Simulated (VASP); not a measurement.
Level of theory: PBE GGA, VASP's PBE PAW potentials (set 64) (plane waves; VASP).

The input files of a VASP run:

File KPOINTS:
```
Regular mesh
0
gamma
 6 6 4
0 0 0
```

**POSCAR**
```
PbI2
1
    2.3373643236    -4.0484339347     0.0000000000
    2.3373643236     4.0484339347    -0.0000000000
   -0.0000000000     0.0000000000     7.5728571823
Pb I
1 2
Direct
  1.0000000000   0.0000000000   0.0000000000
  0.3333330000   0.6666670000   0.2457358494
  0.6666670000   0.3333330000   0.7542641506
```

INCAR:
```
! general
SYSTEM   =  PbI2
PREC     =  Accurate
ENCUT    =  520   ! plane-wave cut-off (eV)
LREAL    =  .FALSE.
LASPH    =  .TRUE.

! electronic loop
EDIFF    =  1E-7   ! SCF stop (eV)
NELM     =  100   ! most electronic steps
ALGO     =  Normal   ! blocked Davidson
LMAXMIX  =  4

! smearing
ISMEAR   =  -5   ! tetrahedra, Bloechl

! functional
GGA      =  PE

! ions
ISIF     =  2   ! forces and stress, cell fixed

! output
LWAVE    =  .FALSE.
LCHARG   =  .TRUE.
LORBIT   =  11   ! lm-projected
NEDOS    =  601
```

POTCAR, in this order: Pb_d I (PBE.64 set). Program: vasp_std.

The resulting files:

OSZICAR:
```
       N       E                     dE             d eps       ncg     rms          rms(c)
DAV:   1     0.232097698636E+03    0.23210E+03   -0.11544E+04   864   0.133E+03
DAV:   2     0.128964830053E+02   -0.21920E+03   -0.21456E+03  1034   0.321E+02
DAV:   3    -0.805963682242E+01   -0.20956E+02   -0.20820E+02  1062   0.108E+02
DAV:   4    -0.883568170991E+01   -0.77604E+00   -0.77526E+00  1186   0.265E+01
DAV:   5    -0.884965674909E+01   -0.13975E-01   -0.13973E-01  1070   0.276E+00    0.315E+00
DAV:   6    -0.862396093787E+01    0.22570E+00   -0.57442E-01  1072   0.524E+00    0.215E+00
DAV:   7    -0.861662064540E+01    0.73403E-02   -0.21348E-01  1056   0.236E+00    0.113E+00
DAV:   8    -0.861971539495E+01   -0.30947E-02   -0.27043E-02   898   0.156E+00    0.218E-01
DAV:   9    -0.861967818072E+01    0.37214E-04   -0.42206E-03   936   0.515E-01    0.931E-02
DAV:  10    -0.861984916184E+01   -0.17098E-03   -0.50100E-04   932   0.180E-01    0.348E-02
DAV:  11    -0.861988376743E+01   -0.34606E-04   -0.76874E-05   942   0.529E-02    0.137E-02
DAV:  12    -0.861988340781E+01    0.35961E-06   -0.16254E-05  1044   0.243E-02    0.573E-03
DAV:  13    -0.861988363250E+01   -0.22469E-06   -0.16012E-06   924   0.677E-03    0.365E-03
DAV:  14    -0.861988359650E+01    0.36000E-07   -0.36025E-07   792   0.390E-03
   1 F= -.86198836E+01 E0= -.86198836E+01  d E =0.000000E+00
```

File OUTCAR:
```
------------------------ aborting loop because EDIFF is reached ----------------------------------------
  FORCE on cell =-STRESS in cart. coord.  units (eV):
  Direction    XX          YY          ZZ          XY          YZ          ZX
  --------------------------------------------------------------------------------------
  Total       -0.0136369     -0.0136369      0.0161248      0.0000000      0.0000000     -0.0000000
  in kB       -0.1524488     -0.1524488      0.1802614      0.0000000      0.0000000     -0.0000000
  external PRESSURE =      -0.0415454 kB  Pullay stress =       0.0000000 kB
  volume of cell :      143.32
      direct lattice vectors                 reciprocal lattice vectors
     2.337364324 -4.048433935  0.000000000     0.213916160 -0.123504547  0.000000000
     2.337364324  4.048433935  0.000000000     0.213916160  0.123504547  0.000000000
     0.000000000  0.000000000  7.572857182     0.000000000  0.000000000  0.132050556
  FREE ENERGIE OF THE ION-ELECTRON SYSTEM (eV)
  ---------------------------------------------------
  free  energy   TOTEN  =        -8.6198835965 eV

  energy  without entropy=       -8.6198835965  energy(sigma->0) =       -8.61988360

 total charge

# of ion       s       p       d       tot
------------------------------------------
    1        1.498   0.463   9.835  11.797
    2        1.512   2.765   0.009   4.285
    3        1.512   2.765   0.009   4.285
--------------------------------------------------
tot          4.523   5.993   9.853  20.368
```
(Selected blocks of OUTCAR.)

OUTCAR:
```
 val. band max:        1.2842367330   @ k =   0.1667   0.0000   0.2500

 cond. band min:       3.6928427659   @ k =   0.0000   0.0000   0.5000


 Fermi energy:         1.3140156989

 k-point     1 :       0.0000    0.0000    0.0000
  band No.  band energies     occupation
      1     -14.6464      2.00000
      2     -14.6464      2.00000
      3     -14.6411      2.00000
      4     -14.6328      2.00000
      5     -14.6328      2.00000
      6     -10.3657      2.00000
      7      -9.8222      2.00000
      8      -5.2904      2.00000
      9       0.5363      2.00000
     10       0.5363      2.00000
     11       0.5461      2.00000
     12       0.7046      2.00000
     13       0.7046      2.00000
     14       0.7350      2.00000
     15       3.8510      0.00000
     16       4.7326      0.00000
     17       4.7326      0.00000
     18       7.4495      0.00000

 k-point     2 :       0.1667    0.0000    0.0000
  band No.  band energies     occupation
      1     -14.6536      2.00000
      2     -14.6446      2.00000
      3     -14.6391      2.00000
      4     -14.6336      2.00000
      5     -14.6312      2.00000
      6     -10.2627      2.00000
      7      -9.7753      2.00000
      8      -5.3901      2.00000
      9      -0.3818      2.00000
     10       0.1518      2.00000
     11       0.2035      2.00000
     12       0.7769      2.00000
     13       0.8010      2.00000
     14       1.2006      2.00000
     15       4.2432      0.00000
     16       4.7069      0.00000
     17       4.9282      0.00000
     18       8.0060      0.00000

 k-point     3 :       0.3333    0.0000    0.0000
  band No.  band energies     occupation
      1     -14.6687      2.00000
      2     -14.6432      2.00000
      3     -14.6384      2.00000
      4     -14.6310      2.00000
      5     -14.6256      2.00000
      6     -10.0161      2.00000
      7      -9.6985      2.00000
      8      -5.6457      2.00000
      9      -1.0136      2.00000
...
```

Without a dispersion term in the relaxation, distances and binding between the weakly bound layers, chains or molecules are unreliable, and so is what depends on them. Unless said otherwise, spin-orbit coupling is left out, though it shifts the bands of the heavy elements here.

The compound is PbI2 in the 1T layered structure. It was relaxed first, which changed the volume by +14 %.
